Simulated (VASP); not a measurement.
Calculation: modified Becke-Johnson potential (mBJ), VASP's LDA PAW potentials (set 64) (plane waves; VASP).

Input for VASP

**POSCAR**
```
Sn
1
    6.3139893922     0.0000000000     0.0000000000
    0.0000000000     4.6151140815     0.0000000000
    0.0000000000     0.0000000000     4.6325892975
Sn
4
Direct
  0.0002847979   0.0000000000   0.0000000000
  0.2497152021   1.0000000000   0.5000000000
  0.5002847979   0.5000000000   0.5000000000
  0.7497152021   0.5000000000   1.0000000000
```

File KPOINTS:
```
Automatic mesh
0
Gamma
4 5 5
0 0 0
```

File KPOINTS_OPT:
```
k-points along high-symmetry lines
15
Line-mode
Reciprocal
  0.000000   0.000000   0.000000 ! GAMMA
  0.500000   0.500000   0.000000 ! S

  0.000000   0.000000   0.000000 ! GAMMA
  0.000000   0.000000   0.500000 ! Z

  0.000000   0.000000   0.000000 ! GAMMA
  0.500000   0.000000   0.000000 ! X

  0.000000   0.000000   0.000000 ! GAMMA
  0.000000   0.500000   0.000000 ! Y

  0.000000   0.000000   0.000000 ! GAMMA
  0.500000   0.000000   0.500000 ! U

  0.000000   0.000000   0.000000 ! GAMMA
  0.000000   0.500000   0.500000 ! T

  0.500000   0.500000   0.000000 ! S
  0.500000   0.500000   0.500000 ! R

  0.000000   0.000000   0.500000 ! Z
  0.500000   0.500000   0.500000 ! R
```

INCAR:
```
ALGO  =  Normal
EDIFF  =  1E-6
ENCUT  =  400
ISIF  =  0
ISMEAR  =  0
LASPH  =  .True.
LCHARG  =  .False.
LMAXMIX  =  4
LMIXTAU  =  .True.
LORBIT  =  11
LREAL  =  .False.
LWAVE  =  .False.
METAGGA  =  MBJ
NELM  =  200
PREC  =  Accurate
SIGMA  =  0.05
SYSTEM  =  Sn
```

POTCAR, in this order: Sn_d (LDA.64 set). Program: vasp_std. Read from the step before: WAVECAR.

Output of the run:

### OUTCAR
```
 ion  position               nearest neighbor table
   1  0.000  0.000  0.000-   4 2.80   4 2.80   2 2.80   2 2.80
   2  0.250  0.000  0.500-   3 2.80   3 2.80   1 2.80   1 2.80
   3  0.500  0.500  0.500-   2 2.80   2 2.80   4 2.80   4 2.80
   4  0.750  0.500  0.000-   1 2.80   1 2.80   3 2.80   3 2.80
  LATTYP: Found a simple orthorhombic cell.
 ALAT       =     4.6151140815
 B/A-ratio  =     1.0037865187
 C/A-ratio  =     1.3681112277
 Subroutine PRICEL returns following result:
  LATTYP: Found a body centered orthorhombic cell.
 ALAT       =     4.6151140815
 B/A-ratio  =     1.0037865187
 C/A-ratio  =     1.3681112277
 Subroutine GETGRP returns: Found  8 space group operations
The static configuration has the point symmetry C_2v.
 The point group associated with its full space group is D_2h.
The dynamic configuration has the point symmetry C_2v.
 Subroutine INISYM returns: Found  8 space group operations
 Subroutine IBZKPT returns following result:
 Found     27 irreducible k-points:

 Following reciprocal coordinates:
            Coordinates               Weight
  0.000000  0.000000  0.000000      1.000000
  0.250000  0.000000  0.000000      2.000000
  0.500000  0.000000  0.000000      1.000000
  0.000000  0.200000  0.000000      2.000000
  0.250000  0.200000  0.000000      4.000000
  0.500000  0.200000  0.000000      2.000000
  0.000000  0.400000  0.000000      2.000000
  0.250000  0.400000  0.000000      4.000000
  0.500000  0.400000  0.000000      2.000000
  0.000000  0.000000  0.200000      2.000000
  0.250000  0.000000  0.200000      4.000000
  0.500000  0.000000  0.200000      2.000000
  0.000000  0.200000  0.200000      4.000000
  0.250000  0.200000  0.200000      8.000000
  0.500000  0.200000  0.200000      4.000000
  0.000000  0.400000  0.200000      4.000000
...
```

### OSZICAR
```
       N       E                     dE             d eps       ncg     rms          rms(c)
DAV:   1    -0.316814305819E+03   -0.31681E+03   -0.33532E+00  2410   0.211E+01    0.175E+00
DAV:   2    -0.317036213050E+03   -0.22191E+00   -0.15943E+00  1784   0.756E+00    0.224E+00
DAV:   3    -0.316904323428E+03    0.13189E+00   -0.97947E-02  2708   0.176E+00    0.215E+00
DAV:   4    -0.315924809191E+03    0.97951E+00   -0.87234E-01  2041   0.764E+00    0.552E-01
DAV:   5    -0.315932458853E+03   -0.76497E-02   -0.64209E-01  1965   0.638E+00    0.496E-01
DAV:   6    -0.315600259241E+03    0.33220E+00   -0.14395E-01  1797   0.333E+00    0.329E-01
DAV:   7    -0.315624322538E+03   -0.24063E-01   -0.48811E-03  1809   0.600E-01    0.254E-01
DAV:   8    -0.315617170872E+03    0.71517E-02   -0.23904E-04  3082   0.805E-02    0.248E-01
DAV:   9    -0.315624404787E+03   -0.72339E-02   -0.23952E-04  2161   0.178E-01    0.219E-01
DAV:  10    -0.315585547829E+03    0.38857E-01   -0.71644E-03  2137   0.833E-01    0.880E-02
DAV:  11    -0.315597458805E+03   -0.11911E-01   -0.18349E-03  1786   0.212E-01    0.730E-02
DAV:  12    -0.315591381187E+03    0.60776E-02   -0.14672E-04  2264   0.911E-02    0.783E-02
DAV:  13    -0.315567121669E+03    0.24260E-01   -0.76542E-04  1834   0.122E-01    0.466E-02
DAV:  14    -0.315587923623E+03   -0.20802E-01   -0.82703E-04  1987   0.299E-01    0.340E-02
DAV:  15    -0.315589035498E+03   -0.11119E-02   -0.55903E-05  2004   0.860E-02    0.208E-02
DAV:  16    -0.315587196238E+03    0.18393E-02   -0.42012E-05  1852   0.504E-02    0.953E-03
DAV:  17    -0.315592659611E+03   -0.54634E-02   -0.26215E-05  1753   0.284E-02    0.583E-03
DAV:  18    -0.315593451156E+03   -0.79155E-03   -0.13358E-05  1643   0.281E-02    0.428E-03
DAV:  19    -0.315594468391E+03   -0.10172E-02   -0.26428E-06  1449   0.139E-02    0.391E-03
DAV:  20    -0.315594193234E+03    0.27516E-03   -0.35394E-07   966   0.770E-03    0.249E-03
DAV:  21    -0.315594730064E+03   -0.53683E-03   -0.26155E-07   957   0.631E-03    0.332E-03
DAV:  22    -0.315593930203E+03    0.79986E-03   -0.14494E-07   953   0.457E-03    0.170E-03
DAV:  23    -0.315593546487E+03    0.38372E-03   -0.20889E-07   953   0.345E-03    0.528E-04
DAV:  24    -0.315593297311E+03    0.24918E-03   -0.27082E-08   950   0.153E-03    0.236E-04
DAV:  25    -0.315593394759E+03   -0.97448E-04   -0.12452E-08   951   0.124E-03    0.235E-04
DAV:  26    -0.315593379174E+03    0.15585E-04   -0.68693E-09   941   0.867E-04    0.181E-04
DAV:  27    -0.315593322438E+03    0.56736E-04   -0.59479E-09   951   0.471E-04    0.735E-05
DAV:  28    -0.315593322951E+03   -0.51348E-06   -0.24996E-09   935   0.496E-04
   1 F= -.31559332E+03 E0= -.31559332E+03  d E =-.250526E-05
       N       E                     dE             ncg
       N       E                     dE             ncg
       N       E                     dE             ncg
       N       E                     dE             ncg
       N       E                     dE             ncg
```

### OUTCAR
```
------------------------ aborting loop because EDIFF is reached ----------------------------------------
  volume of cell :      134.99
      direct lattice vectors                 reciprocal lattice vectors
     6.313989392  0.000000000  0.000000000     0.158378473  0.000000000  0.000000000
     0.000000000  4.615114081  0.000000000     0.000000000  0.216679367  0.000000000
     0.000000000  0.000000000  4.632589298     0.000000000  0.000000000  0.215862002
 POSITION                                       TOTAL-FORCE (eV/Angst)
 -----------------------------------------------------------------------------------
      0.00180      0.00000      0.00000        -0.011657     -0.000000     -0.000000
      1.57670      0.00000      2.31629         0.011657      0.000000      0.000000
      3.15879      2.30756      2.31629        -0.011657     -0.000000     -0.000000
      4.73369      2.30756      0.00000         0.011657     -0.000000      0.000000
 -----------------------------------------------------------------------------------
    total drift:                                0.000000     -0.000000     -0.000000
  FREE ENERGIE OF THE ION-ELECTRON SYSTEM (eV)
  ---------------------------------------------------
  free  energy   TOTEN  =      -315.5933229512 eV

  energy  without entropy=     -315.5933204459  energy(sigma->0) =     -315.59332170

     CMBJ =    1.0000

     CMBJA=   -0.0120

     CMBJB=    1.0230

     CMBJE=    0.5000

    CMBJ =    1.1979

 total charge

# of ion       s       p       d       tot
------------------------------------------
    1        1.046   1.271   9.963  12.280
    2        1.046   1.271   9.963  12.280
    3        1.046   1.271   9.963  12.280
    4        1.046   1.271   9.963  12.280
--------------------------------------------------
tot          4.183   5.082  39.853  49.118
```
(Selected blocks of OUTCAR.)

**OUTCAR**
```
 val. band max:        5.7884346648   @ k =   0.0000   0.0000   0.0000

 cond. band min:       6.0218240149   @ k =   0.0000   0.0000   0.0000


 Fermi energy:         5.9053791048

 k-point     1 :       0.0000    0.0000    0.0000
  band No.  band energies     occupation
      1     -16.5106      2.00000
      2     -16.5071      2.00000
      3     -16.4728      2.00000
      4     -16.4648      2.00000
      5     -16.4599      2.00000
      6     -16.3765      2.00000
      7     -16.3712      2.00000
      8     -16.3584      2.00000
      9     -16.3576      2.00000
     10     -16.2093      2.00000
     11     -16.2088      2.00000
     12     -16.1633      2.00000
     13     -16.1604      2.00000
     14     -16.1074      2.00000
     15     -16.1031      2.00000
     16     -16.0805      2.00000
     17     -16.0753      2.00000
     18     -16.0512      2.00000
     19     -16.0357      2.00000
     20     -16.0331      2.00000
     21      -4.7588      2.00000
     22      -1.5454      2.00000
     23      -1.5295      2.00000
     24       3.1998      2.00000
     25       3.2347      2.00000
     26       5.6882      2.00000
     27       5.7618      1.99995
     28       5.7884      1.99906
     29       6.0218      0.00099
     30       6.7955      0.00000
     31       6.8434      0.00000
     32       8.0007      0.00000
     33       8.1137      0.00000

 k-point     2 :       0.2500    0.0000    0.0000
  band No.  band energies     occupation
      1     -16.5046      2.00000
      2     -16.5010      2.00000
      3     -16.4723      2.00000
      4     -16.4709      2.00000
      5     -16.4677      2.00000
      6     -16.4180      2.00000
      7     -16.3587      2.00000
      8     -16.3545      2.00000
      9     -16.2824      2.00000
     10     -16.2706      2.00000
     11     -16.2321      2.00000
     12     -16.1482      2.00000
     13     -16.1298      2.00000
     14     -16.1021      2.00000
     15     -16.0960      2.00000
...
```

mBJ is a potential without an energy functional, so only the levels count. Unless said otherwise, spin-orbit coupling is left out, though it shifts the bands of the heavy elements here.

The compound is Sn in the diamond structure, grey tin, stable below 13 °C. This cell is a strained film, modelled as bulk: the ratio of its first two axes is 1.368, against √2 in the cubic crystal. The band edges printed above are those of the 4×5×5 mesh alone, which misses the top of the valence band: on the Γ–Y line, close to Γ, it reaches 5.977 eV, leaving a gap of at most 0.045 eV.
